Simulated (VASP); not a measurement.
# CdIr: relaxation of the atoms with r2SCAN

The system is CdIr.

```
CELL_PARAMETERS angstrom
3.28538 0.00000 0.00000
-1.64269 2.84522 0.00000
0.00000 0.00000 4.44784
ATOMIC_POSITIONS crystal
Cd 0.99889 0.01043 0.99573
Ir 0.99261 0.99859 0.50234
```

The cell was built by a generator and needn't be a form met in nature.

The cell isn't the ideal one: atoms moved at random, drawn with an rms of 0.02 Å.

```json
{
  "Program": "VASP 6.6.1",
  "Task": "relaxation of the atoms",
  "Functional": "r2SCAN",
  "Potentials or basis": "VASP PAW PBE potentials, release 64 (Cd, Ir)",
  "Cutoff": "520 eV",
  "k mesh": "7 × 7 × 5",
  "Occupations": "methfessel-paxton, width 0.1 eV",
  "Spin": "no spin polarisation",
  "Optimiser": "vasp",
  "Further INCAR settings": "ALGO = Normal; EDIFF = 1.00e-06; IBRION = 2; EDIFFG = -1.00e-02; NSW = 40"
}
```

```yaml
Energy_gained_by_relaxing: 1868.0 meV/atom
Ionic_steps: 31
Pressure_after_relaxing: -20.8 GPa
Largest_force_after_relaxing: 0.005 eV/Å
Band_gap_on_the_k_mesh: none (metal or under the smearing width)
```

Forces in eV/Å, atoms in the order of the input:
```
Cd  -0.002 -0.001  0.005
Ir   0.002  0.001 -0.005
```

Stress tensor (GPa, compression positive):
```
-23.55  -0.01   0.00
 -0.01 -23.55   0.00
  0.00   0.00 -15.36
```

Step by step:
| step | energy change (eV) | largest force (eV/Å) | pressure (GPa) |
| --- | --- | --- | --- |
| 1 | 0.0000 | 2.0778 | 26.94 |
| 2 | 0.9682 | 12.3167 | 34.60 |
| 3 | -0.0317 | 0.3783 | 26.63 |
| 4 | -0.0317 | 0.3685 | 26.64 |
| 5 | -0.0469 | 0.6554 | 26.51 |
| 6 | -0.1420 | 1.4814 | 25.67 |
| 7 | -0.5316 | 2.8129 | 21.72 |
| 8 | -1.7101 | 3.4872 | 9.22 |
| 9 | -3.4795 | 1.2473 | -16.15 |
| 10 | -3.5161 | 0.6889 | -16.40 |
| 11 | -3.5563 | 0.2666 | -17.10 |
| 12 | -3.5767 | 0.6737 | -17.49 |
| 13 | -3.5997 | 0.7387 | -17.95 |
| 14 | -3.6573 | 0.8340 | -19.15 |
| 15 | -3.3239 | 2.3697 | -13.41 |
| 16 | -3.6610 | 0.8358 | -19.24 |
| 17 | -3.6631 | 0.8430 | -19.25 |
| 18 | -3.7038 | 0.4632 | -20.12 |
| 19 | -3.7104 | 0.2972 | -20.28 |
| 20 | -3.7182 | 0.2331 | -20.44 |
| 21 | -3.7292 | 0.1512 | -20.69 |
| 22 | -3.7293 | 0.1585 | -20.69 |
| 23 | -3.7327 | 0.1051 | -20.76 |
| 24 | -3.7347 | 0.0612 | -20.80 |
| 25 | -3.7333 | 0.1072 | -20.77 |
| 26 | -3.7351 | 0.0537 | -20.80 |
| 27 | -3.7351 | 0.0539 | -20.80 |
| 28 | -3.7356 | 0.0337 | -20.81 |
| 29 | -3.7358 | 0.0307 | -20.82 |
| 30 | -3.7358 | 0.0349 | -20.82 |
| 31 | -3.7360 | 0.0051 | -20.82 |

Final structure:
```
Cd Ir
1.0
     3.28538    0.00000    0.00000
    -1.64269    2.84522    0.00000
     0.00000    0.00000    4.44784
Cd Ir
1 1
Cartesian
  -0.0207 1.9096 4.4432
  1.6207 0.9613 2.2200
```

Levels at points of the mesh, in eV from the Fermi level:
```
           k point  band 6  band 7  band 8  band 9  band 10  band 11  band 12  band 13  band 14
(0.00, 0.00, 0.00)   -7.95   -2.71   -1.55   -1.55    -0.40    -0.39     1.06     5.22    13.38
```

Run time: 35 min on 1 thread of Intel(R) Xeon(R) Platinum 8559C (Emerald Rapids) (shared host), peak memory 0.24 GiB.

Caveat: the PAW data sets were made with another functional, which shifts forces and pressure a little. Spin-orbit coupling is left out, which matters for the levels of Ir.
